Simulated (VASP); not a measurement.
# ZrCu2 (P1) in VASP: single point with PBE

Aim: the single point of ZrCu2 with PBE.

Everything below comes from runs of VASP 6.6.1. Logs are shortened: lines on timing, memory, paths and dates and some standing lists are left out, and cuts for length are marked.

### 1 The cell of the first run

The typed cell holds 3 atoms: a = 4.763 Å, b = 4.524 Å, c = 4.778 Å, α = 60.83°, β = 61.23°, γ = 64.04°.

### 2 Single point, PBE

The input, INCAR:

```
SYSTEM = ZrCu2
  PREC = Accurate
  ENCUT = 600
  EDIFF = 1E-6
  ISMEAR = -1
  SIGMA = 0.15
  LREAL = .False.
  LASPH = .True.
  NELM = 120
  ALGO = Normal
  ISIF = 2
  LWAVE = .False.
  LCHARG = .True.
  GGA = PE
  LELF = .True.
  LVHAR = .True.
  NBANDS = 24
  GGA_COMPAT = .False.
```

The input, KPOINTS:

```
Automatic mesh
0
Gamma
  2 2 2
  0.5 0.5 0.5
```

The input, POSCAR:

```
ZrCu2
1.0
   -3.4785310000     -0.1716500000      3.2497480000
    0.0365300000      3.2807700000      3.1146280000
   -3.4087000000      3.3460580000     -0.1018190000
Zr Cu
1 2
Direct
    0.9582690000      0.3896500000      0.1399210000
    1.2028780000      0.6291200000      0.3880610000
    1.6991820000      1.1437060000      0.8804430000
```

Potentials or basis: VASP PAW PBE potentials, release 64 (Zr_sv, Cu).

On the command line:

```bash
$ cat potpaw_PBE.64/Zr_sv/POTCAR potpaw_PBE.64/Cu/POTCAR > POTCAR
$ mpirun -np 1 vasp_std > vasp.out
```

OUTCAR:

```text
SYSTEM = ZrCu2
   PREC = Accurate
   ENCUT = 600
   EDIFF = 1E-6
   ISMEAR = -1
   LREAL = .False.
   LASPH = .True.
   NELM = 120
   ISIF = 2
   GGA = PE

 ion  position               nearest neighbor table
   1  0.958  0.390  0.140-   2 2.76   3 2.88   3 2.89   3 2.91   2 2.91   2 2.95   3 2.99   2 3.04

   2  0.203  0.629  0.388-   1 2.76   1 2.91   1 2.95   1 3.04
   3  0.699  0.144  0.880-   1 2.88   1 2.89   1 2.91   1 2.99

  LATTYP: Found a triclinic cell.
 ALAT       =     4.7634550175
 B/A-ratio  =     1.0347121185
 C/A-ratio  =     1.0029748662
 COS(alpha) =     0.0176674613
 COS(beta)  =     0.4812386548
 COS(gamma) =     0.5647365155

  Lattice vectors:

 A1 = (   3.4785310000,   0.1716500000,  -3.2497480000)
 A2 = (   3.5150610000,   3.4524200000,  -0.1351200000)
 A3 = (   3.4087000000,  -3.3460580000,   0.1018190000)

Analysis of symmetry for initial positions (statically):
=====================================================================
 Subroutine PRICEL returns:
 Original cell was already a primitive cell.

 Routine SETGRP: Setting up the symmetry group for a
 triclinic supercell.

 Subroutine GETGRP returns: Found  1 space group operations
 (whereof  1 operations were pure point group operations)
 out of a pool of  2 trial point group operations.

The static configuration has the point symmetry C_1 .

Analysis of symmetry for dynamics (positions and initial velocities):
=====================================================================
 Subroutine PRICEL returns:
 Original cell was already a primitive cell.

 Routine SETGRP: Setting up the symmetry group for a
 triclinic supercell.

 Subroutine GETGRP returns: Found  1 space group operations
 (whereof  1 operations were pure point group operations)
 out of a pool of  2 trial point group operations.

The dynamic configuration has the point symmetry C_1 .

 Subroutine INISYM returns: Found  1 space group operations
 (whereof  1 operations are pure point group operations),
 and found     1 'primitive' translations

----------------------------------------------------------------------------------------

                                     Primitive cell

  volume of cell :      75.9757

  direct lattice vectors                    reciprocal lattice vectors
    -3.478531000 -0.171650000  3.249748000    -0.141568566 -0.139690892  0.148802742
     0.036530000  3.280770000  3.114628000     0.142892640  0.150463857  0.160899737
    -3.408700000  3.346058000 -0.101819000    -0.147366881  0.144165090 -0.150126817

  length of vectors
     4.763455018  4.523902498  4.777625659     0.248389734  0.262576472  0.255026728

  position of ions in fractional coordinates (direct lattice)
     0.958269000  0.389650000  0.139921000
     0.202878000  0.629120000  0.388061000
     0.699182000  0.143706000  0.880443000

  ion indices of the primitive-cell ions
   primitive index   ion index
                 1           1
                 2           2
                 3           3

----------------------------------------------------------------------------------------

 KPOINTS: Automatic mesh

Automatic generation of k-mesh.
 Grid dimensions read from file:
 generate k-points for:    2    2    2

 Generating k-lattice:

  Cartesian coordinates                     Fractional coordinates (reciprocal lattice)
    -0.070784283 -0.069845446  0.074401371     0.500000000 -0.000000000 -0.000000000
     0.071446320  0.075231928  0.080449868    -0.000000000  0.500000000 -0.000000000
    -0.073683440  0.072082545 -0.075063409     0.000000000 -0.000000000  0.500000000

  Length of vectors
     0.124194867  0.131288236  0.127513364

  Shift w.r.t. Gamma in fractional coordinates (k-lattice)
     0.500000000  0.500000000  0.500000000

 Subroutine IBZKPT returns following result:
 ===========================================

 Found      4 irreducible k-points:

 Following reciprocal coordinates:
            Coordinates               Weight
  0.250000  0.250000  0.250000      2.000000
 -0.250000  0.250000  0.250000      2.000000
  0.250000 -0.250000  0.250000      2.000000
 -0.250000 -0.250000  0.250000      2.000000
   k-points           NKPTS =      4   k-points in BZ     NKDIM =      4   number of bands    NBANDS=     24
   number of dos      NEDOS =    301   number of ions     NIONS =      3
   total plane-waves  NPLWV =  57600
   dimension x,y,z NGX =    40 NGY =   36 NGZ =   40
   dimension x,y,z NGXF=    80 NGYF=   72 NGZF=   80
   ions per type =               1   2
   NGX,Y,Z   is equivalent  to a cutoff of  13.96, 13.23, 13.92 a.u.
   NGXF,Y,Z  is equivalent  to a cutoff of  27.92, 26.46, 27.84 a.u.
 SYSTEM =  ZrCu2
   PREC   = accura    normal or accurate (medium, high low for compatibility)
   ISTART =      0    job   : 0-new  1-cont  2-samecut
   ICHARG =      2    charge: 1-file 2-atom 10-const
   ISPIN  =      1    spin polarized calculation?
   LNONCOLLINEAR =      F non collinear calculations
   LSORBIT =      F    spin-orbit coupling
   LASPH  =      T    aspherical Exc in radial PAW
   ENCUT  =  600.0 eV  44.10 Ry    6.64 a.u.   9.51  9.04  9.54*2*pi/ulx,y,z
   NELM   =    120;   NELMIN=  2; NELMDL= -5     # of ELM steps
   EDIFF  = 0.1E-05   stopping-criterion for ELM
   LREAL  =      F    real-space projection
   EDIFFG = 0.1E-04   stopping-criterion for IOM
   NSW    =      0    number of steps for IOM
   IBRION =     -1    ionic relax: 0-MD 1-quasi-New 2-CG
   NFREE  =      0    steps in history (QN), initial steepest desc. (CG)
   ISIF   =      2    stress and relaxation
   ISYM   =      2    0-nonsym 1-usesym 2-fastsym
   POTIM  = 0.5000    time-step for ionic-motion
   TEBEG  =    0.0;   TEEND  =   0.0 temperature during run
   PSTRESS=    0.0 pullay stress
   NELECT =      34.0000    total number of electrons
   NUPDOWN=      -1.0000    fix difference up-down
   EMIN   =  10.00;   EMAX   =-10.00  energy-range for DOS
   EFERMI =   0.00;   METHOD = LEGACY
   ISMEAR =    -1;   SIGMA  =   0.15  broadening in eV -4-tet -1-fermi 0-gaus
   EFERMI_NEDOS =   21; number of points for ismear=-14 and -15
   IALGO  =     38    algorithm
   IMIX   =      4    mixing-type and parameters
     AMIX     =   0.40;   BMIX     =  1.00
     AMIX_MAG =   1.60;   BMIX_MAG =  1.00
  volume/ion in A,a.u.               =      25.33       170.90
  Fermi-wavevector in a.u.,A,eV,Ry     =   1.252207  2.366329 21.334250  1.568023
  Thomas-Fermi vector in A             =   2.386119
   LORBIT       =      0    0 simple, 1 ext, 2 COOP (PROOUT), +10 PAW based schemes
   GGA     = PE    functional components
   LHFCALC =     F    Hartree Fock is set to
   AEXX    =    0.0000 exact exchange contribution
   IVDW    =     0    specifies the selected vdW correction
   LEPSILON=     F    determine dielectric tensor
   LRPA    =     F    only Hartree local field effects (RPA)
 non-spin polarized calculation
  energy-cutoff  :      600.00
  volume of cell :       75.98
 maximum number of plane-waves:      2545
 NGX is ok and might be reduce to    40
   NGX = 19   NGY = 19   NGZ = 19

 number of electron      33.9999999 magnetization

 Free energy of the ion-electron system (eV)
  ---------------------------------------------------
  ext. energy  EPLUGINS =         0.00000000
  ---------------------------------------------------
  free energy    TOTEN  =       -13.62285572 eV

  energy without entropy =      -13.36965513  energy(sigma->0) =      -13.49625542

 E-fermi :   3.7591     XC(G=0):  -9.4264

 val. band max:        3.6249442634   @ k =   0.2500   0.2500   0.2500
 cond. band min:       3.7835748368   @ k =   0.2500   0.2500   0.2500
 fundamental gap:      0.1586305734
 Fermi energy:         3.7590773986

 k-point     1 :       0.2500    0.2500    0.2500
  band No.  band energies     occupation
      1     -46.0200      2.00000
      2     -24.0159      2.00000
      3     -23.9845      2.00000
      4     -23.9516      2.00000
      5      -1.1327      2.00000
      6       0.8236      2.00000
      7       0.8365      2.00000
      8       0.9158      2.00000
      9       1.0051      2.00000
     10       1.0240      2.00000
     11       1.1798      2.00000
     12       1.2470      2.00000
     13       1.3398      2.00000
     14       1.4294      2.00000
     15       1.4451      2.00000
     16       2.4483      1.99968
     17       3.6249      1.41952
     18       3.7836      0.91852
     19       5.0029      0.00050
     20       5.0658      0.00033
     21       7.3864      0.00000
     22       8.2797      0.00000
     23       9.1099      0.00000
     24       9.3191      0.00000

 k-point     2 :      -0.2500    0.2500    0.2500
  band No.  band energies     occupation
      1     -46.0198      2.00000
      2     -24.0209      2.00000
      3     -23.9878      2.00000
      4     -23.9508      2.00000
      5       0.0820      2.00000
      6       0.6356      2.00000
      7       0.8222      2.00000
      8       0.8998      2.00000
      9       1.0345      2.00000
     10       1.0566      2.00000
     11       1.1330      2.00000
     12       1.2112      2.00000
     13       1.3238      2.00000
     14       1.4186      2.00000
     15       1.4501      2.00000
     16       2.0770      1.99997
     17       3.4703      1.74545
     18       4.2364      0.07967
     19       4.6345      0.00582
     20       5.1440      0.00020
     21       5.2797      0.00008
     22       6.8313      0.00000
     23       7.2454      0.00000
     24       9.7977      0.00000

 k-point     3 :       0.2500   -0.2500    0.2500
  band No.  band energies     occupation
      1     -46.0197      2.00000
      2     -24.0189      2.00000
      3     -23.9921      2.00000
      4     -23.9505      2.00000
      5       0.1156      2.00000
      6       0.6986      2.00000
      7       0.8215      2.00000
      8       0.9094      2.00000
      9       1.0414      2.00000
     10       1.0760      2.00000
     11       1.1015      2.00000
     12       1.2235      2.00000
     13       1.3453      2.00000
     14       1.4195      2.00000
     15       1.4351      2.00000
     16       2.2587      1.99991
     17       3.3138      1.90229
     18       4.1071      0.17894
     19       4.7523      0.00266
     20       5.1230      0.00022
     21       5.3491      0.00005
     22       6.8182      0.00000
     23       6.9530      0.00000
     24       9.3889      0.00000

 k-point     4 :      -0.2500   -0.2500    0.2500
  band No.  band energies     occupation
      1     -46.0197      2.00000
      2     -24.0237      2.00000
      3     -23.9879      2.00000
      4     -23.9505      2.00000
      5       0.2611      2.00000
      6       0.5781      2.00000
      7       0.8460      2.00000
      8       0.9562      2.00000
      9       1.0365      2.00000
     10       1.1194      2.00000
     11       1.1683      2.00000
     12       1.2163      2.00000
     13       1.2991      2.00000
     14       1.3935      2.00000
     15       1.4814      2.00000
     16       1.9735      1.99999
     17       3.6062      1.46962
     18       4.0386      0.26862
     19       4.5930      0.00767
     20       5.1213      0.00023
     21       5.3171      0.00006
     22       6.6865      0.00000
     23       7.1852      0.00000
     24       9.4757      0.00000

------------------------ aborting loop because EDIFF is reached ----------------------------------------

  FORCE on cell =-STRESS in cart. coord.  units (eV):
  Direction    XX          YY          ZZ          XY          YZ          ZX
  --------------------------------------------------------------------------------------
  -------------------------------------------------------------------------------------
  Total       -5.5789256     -5.5378654     -6.2539082     -0.7283658      0.8533438     -0.5937287
  in kB     -117.6485148   -116.7826379   -131.8825656    -15.3597952     17.9953337    -12.5205649
  external PRESSURE =    -122.1045728 kB  Pullay stress =       0.0000000 kB

 VOLUME and BASIS-vectors are now :
 -----------------------------------------------------------------------------
  energy-cutoff  :      600.00
  volume of cell :       75.98
      direct lattice vectors                 reciprocal lattice vectors
    -3.478531000 -0.171650000  3.249748000    -0.141568566 -0.139690892  0.148802742
     0.036530000  3.280770000  3.114628000     0.142892640  0.150463857  0.160899737
    -3.408700000  3.346058000 -0.101819000    -0.147366881  0.144165090 -0.150126817

 POSITION                                       TOTAL-FORCE (eV/Angst)
 -----------------------------------------------------------------------------------
     -3.79608      1.58205      4.31350         0.163913     -0.135538     -0.125797
     -2.00552      3.32765      2.57927        -0.387386      0.266464      0.361173
     -5.42804      3.29747      2.63011         0.223474     -0.130926     -0.235375
 -----------------------------------------------------------------------------------
    total drift:                               -0.000195      0.000509      0.000880

  FREE ENERGIE OF THE ION-ELECTRON SYSTEM (eV)
  ---------------------------------------------------
  free  energy   TOTEN  =       -13.6228557196 eV

  energy  without entropy=      -13.3696551251  energy(sigma->0) =      -13.49625542
```

Run time: 10 s. Hardware: 1 thread of Intel Xeon 6975P-C (Granite Rapids), shared host; peak memory 0.22 GiB.

Results:

```yaml
Free_energy: -13.6229 eV
Pressure: -12.2 GPa
Largest_force: 0.593 eV/Å
```

Forces on the atoms (eV/Å):
```
Zr   0.164 -0.136 -0.126
Cu  -0.387  0.266  0.361
Cu   0.223 -0.131 -0.235
```

Levels at points of the mesh, in eV from the Fermi level:
```csv
k point,band 13,band 14,band 15,band 16,band 17,band 18,band 19,band 20,band 21,band 22
"(0.25, 0.25, 0.25)",-2.42,-2.33,-2.31,-1.31,-0.13,0.02,1.24,1.31,3.63,4.52
```

Caveat: the k points lie up to 0.82 Å⁻¹ apart.
